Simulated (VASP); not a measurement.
Method: PBE GGA, VASP's PBE PAW potentials (set 64) (plane waves; VASP).

VASP ran on this input.

**POSCAR**
```
Mo16Si
1
    6.3028336435     0.0000000000     0.0000000000
    3.1514168217     4.4567766887     0.0000000000
    0.0000000000     0.0000000000    20.6914615183
Mo Si
16 1
Direct
  0.7491540101   0.5016919799   0.3440464968
  0.2508459899   0.4983080201   0.3440464968
  0.7517686197   0.0000000000   0.3434245374
  0.2482313803   0.0000000000   0.3434245374
  0.0000000000   0.0000000000   0.4463532355
  0.5000000000   0.0000000000   0.4466498120
  0.0000000000   0.5000000000   0.4461700377
  0.5000000000   0.5000000000   0.4461700377
  0.7500414834   0.4999170332   0.5556729785
  0.2499585166   0.5000829668   0.5556729785
  0.7459024110   0.0000000000   0.5540747016
  0.2540975890   0.0000000000   0.5540747016
  0.0000000000   0.0000000000   0.6571646411
  0.5000000000   0.0000000000   0.6579476118
  0.0000000000   0.5000000000   0.6622974785
  0.5000000000   0.5000000000   0.6622974785
  0.0000000000   0.0000000000   0.7701862387
```

KPOINTS:
```
Automatic mesh
0
Gamma
5 6 1
0 0 0
```

**INCAR**
```
SYSTEM = Mo16Si
PREC = Normal
ENCUT = 400
EDIFF = 1E-6
NELM = 100
ALGO = Normal
LREAL = .FALSE.
LASPH = .TRUE.
ISMEAR = 1
SIGMA = 0.1
GGA = PE
LMAXMIX = 4
LWAVE = .FALSE.
LCHARG = .FALSE.
NELMIN = 4
LDIPOL = .TRUE.
IDIPOL = 3
DIPOL = 0.5 0.5 0.5
LVHAR = .TRUE.
LORBIT = 11
```

POTCAR, in this order: Mo Si (PBE.64 set). Program: vasp_std. Read from the step before: WAVECAR.

What VASP printed:

OUTCAR:
```
 ion  position               nearest neighbor table
   1  0.749  0.502  0.344-   7 2.64   8 2.64   4 2.73   3 2.73   3 2.73   4 2.73   6 3.07   5 3.08
                             2 3.15   2 3.15
   2  0.251  0.498  0.344-   7 2.64   8 2.64   3 2.73   4 2.73   4 2.73   3 2.73   6 3.07   5 3.08
                             1 3.15   1 3.15
   3  0.752  0.000  0.343-   5 2.64   6 2.66   2 2.73   1 2.73   1 2.73   2 2.73   7 3.08   8 3.08
                             4 3.13   4 3.17
   4  0.248  0.000  0.343-   5 2.64   6 2.66   1 2.73   2 2.73   2 2.73   1 2.73   7 3.08   8 3.08
                             3 3.13   3 3.17
   5  0.000  0.000  0.446-   3 2.64   4 2.64   7 2.73   7 2.73   8 2.73   8 2.73  12 2.74  11 2.74
                             2 3.08   1 3.08   6 3.15   6 3.15  10 3.18   9 3.18
   6  0.500  0.000  0.447-   3 2.66   4 2.66  11 2.71  12 2.71   8 2.73   8 2.73   7 2.73   7 2.73
                             1 3.07   2 3.07   5 3.15   5 3.15  10 3.17   9 3.17
   7  0.000  0.500  0.446-   1 2.64   2 2.64   5 2.73   5 2.73   6 2.73   6 2.73  10 2.76   9 2.76
                             4 3.08   3 3.08   8 3.15   8 3.15  11 3.15  12 3.15
   8  0.500  0.500  0.446-   1 2.64   2 2.64   5 2.73   5 2.73   6 2.73   6 2.73  10 2.76   9 2.76
                             3 3.08   4 3.08   7 3.15   7 3.15  12 3.15  11 3.15
   9  0.750  0.500  0.556-  16 2.71  15 2.71  11 2.71  12 2.71  11 2.74  12 2.74   8 2.76   7 2.76
                            13 3.06  14 3.07  10 3.15  10 3.15   6 3.17   5 3.18
  10  0.250  0.500  0.556-  16 2.71  15 2.71  12 2.71  11 2.71  12 2.74  11 2.74   8 2.76   7 2.76
                            13 3.06  14 3.07   9 3.15   9 3.15   6 3.17   5 3.18
  11  0.746  0.000  0.554-  14 2.65  13 2.67   6 2.71   9 2.71  10 2.71   9 2.74  10 2.74   5 2.74
                            12 3.10   8 3.15   7 3.15  16 3.16  15 3.16  12 3.20
  12  0.254  0.000  0.554-  14 2.65  13 2.67   6 2.71  10 2.71   9 2.71  10 2.74   9 2.74   5 2.74
                            11 3.10   8 3.15   7 3.15  16 3.16  15 3.16  11 3.20
  13  0.000  0.000  0.657-  17 2.34  12 2.67  11 2.67  15 2.73  15 2.73  16 2.73  16 2.73  10 3.06
                             9 3.06  14 3.15  14 3.15
  14  0.500  0.000  0.658-  11 2.65  12 2.65  16 2.73  16 2.73  15 2.73  15 2.73   9 3.07  10 3.07
                            13 3.15  13 3.15
  15  0.000  0.500  0.662-   9 2.71  10 2.71  14 2.73  14 2.73  13 2.73  13 2.73  16 3.15  16 3.15
                            11 3.16  12 3.16
  16  0.500  0.500  0.662-   9 2.71  10 2.71  14 2.73  14 2.73  13 2.73  13 2.73  15 3.15  15 3.15
                            12 3.16  11 3.16
  17  0.000  0.000  0.770-  13 2.34
  LATTYP: Found a base centered orthorhombic cell.
 ALAT       =     6.3028336435
 B/A-ratio  =     1.4142136508
 C/A-ratio  =     3.2828823809
 Subroutine PRICEL returns:
 Original cell was already a primitive cell.
...
```

**OSZICAR**
```
       N       E                     dE             d eps       ncg     rms          rms(c)
DAV:   1    -0.170046277452E+03   -0.17005E+03   -0.11462E-02  3584   0.336E-01    0.214E-01
DAV:   2    -0.170315432779E+03   -0.26916E+00   -0.15941E+00  3644   0.385E+00    0.219E+00
DAV:   3    -0.170039798283E+03    0.27563E+00   -0.13006E+00  3808   0.351E+00    0.123E-01
DAV:   4    -0.170043505144E+03   -0.37069E-02   -0.38692E-02  3064   0.421E-01    0.663E-02
DAV:   5    -0.170043606131E+03   -0.10099E-03   -0.35781E-03  3192   0.136E-01    0.369E-02
DAV:   6    -0.170043644664E+03   -0.38533E-04   -0.59821E-04  3064   0.565E-02    0.343E-02
DAV:   7    -0.170043635741E+03    0.89229E-05   -0.10150E-04  3072   0.234E-02    0.265E-02
DAV:   8    -0.170043629652E+03    0.60889E-05   -0.23849E-05  2872   0.116E-02    0.193E-02
DAV:   9    -0.170043624272E+03    0.53804E-05   -0.10797E-05  2456   0.916E-03    0.124E-02
DAV:  10    -0.170043622060E+03    0.22123E-05   -0.36993E-06  1784   0.626E-03    0.887E-03
DAV:  11    -0.170043620871E+03    0.11882E-05   -0.42119E-06  1992   0.594E-03    0.466E-03
DAV:  12    -0.170043620572E+03    0.29915E-06   -0.25131E-06  1696   0.467E-03
   1 F= -.17004362E+03 E0= -.17004284E+03  d E =-.233098E-02
```

File OUTCAR:
```
------------------------ aborting loop because EDIFF is reached ----------------------------------------
  FORCE on cell =-STRESS in cart. coord.  units (eV):
  Direction    XX          YY          ZZ          XY          YZ          ZX
  --------------------------------------------------------------------------------------
  Total      -14.3729886    -10.1499553     -0.1435731      0.0000000      0.0000000      0.0000000
  in kB      -39.6195719    -27.9786547     -0.3957635      0.0000000      0.0000000      0.0000000
  external PRESSURE =     -22.6646634 kB  Pullay stress =       0.0000000 kB
  volume of cell :      581.23
      direct lattice vectors                 reciprocal lattice vectors
     6.302833643  0.000000000  0.000000000     0.158658796 -0.112188704  0.000000000
     3.151416822  4.456776689  0.000000000     0.000000000  0.224377408  0.000000000
     0.000000000  0.000000000 20.691461518     0.000000000  0.000000000  0.048329114
 POSITION                                       TOTAL-FORCE (eV/Angst)
 -----------------------------------------------------------------------------------
      6.30283      2.23593      7.11882         0.000000     -0.009071     -0.001060
      3.15142      2.22085      7.11882        -0.000000      0.009071     -0.001060
      4.73827      0.00000      7.10596        -0.001633     -0.000000      0.001553
      1.56456      0.00000      7.10596         0.001633      0.000000      0.001553
      0.00000      0.00000      9.23570         0.000000      0.000000     -0.007509
      3.15142      0.00000      9.24184         0.000000      0.000000     -0.010875
      1.57571      2.22839      9.23191         0.000000      0.000000      0.001382
      4.72713      2.22839      9.23191         0.000000      0.000000      0.001382
      6.30283      2.22802     11.49769        -0.000000      0.000224      0.009702
      3.15142      2.22876     11.49769         0.000000     -0.000224      0.009702
      4.70130      0.00000     11.46462         0.020570     -0.000000      0.008447
      1.60153      0.00000     11.46462        -0.020570      0.000000      0.008447
      0.00000      0.00000     13.59770         0.000000      0.000000     -0.020592
      3.15142      0.00000     13.61390         0.000000      0.000000     -0.001857
      1.57571      2.22839     13.70390         0.000000      0.000000      0.002646
      4.72713      2.22839     13.70390         0.000000      0.000000      0.002646
      0.00000      0.00000     15.93628         0.000000      0.000000     -0.004504
 -----------------------------------------------------------------------------------
    total drift:                               -0.000003     -0.000005      0.002236
  FREE ENERGIE OF THE ION-ELECTRON SYSTEM (eV)
  ---------------------------------------------------
  free  energy   TOTEN  =      -170.0436205722 eV

  energy  without entropy=     -170.0412895972  energy(sigma->0) =     -170.04284358

 total charge

# of ion       s       p       d       tot
------------------------------------------
    1        0.515   0.415   4.295   5.225
    2        0.515   0.415   4.295   5.225
    3        0.513   0.411   4.287   5.211
    4        0.513   0.411   4.287   5.211
    5        0.529   0.561   4.346   5.437
    6        0.530   0.565   4.355   5.450
    7        0.530   0.563   4.348   5.441
    8        0.530   0.563   4.348   5.441
    9        0.520   0.554   4.310   5.385
   10        0.520   0.554   4.310   5.385
   11        0.525   0.552   4.351   5.428
   12        0.525   0.552   4.351   5.428
   13        0.547   0.540   4.404   5.491
   14        0.504   0.419   4.277   5.201
   15        0.489   0.411   4.228   5.128
   16        0.489   0.411   4.228   5.128
   17        0.909   0.654   0.000   1.563
--------------------------------------------------
tot          9.203   8.552  69.020  86.776
```
(Selected blocks of OUTCAR.)

The cell is a thin slab with vacuum, built from Mo (bcc): (110) face, Si adsorbed on top of a Mo atom. Symmetry holds the Si at this site, so its zero sideways force doesn't show that the site is stable.
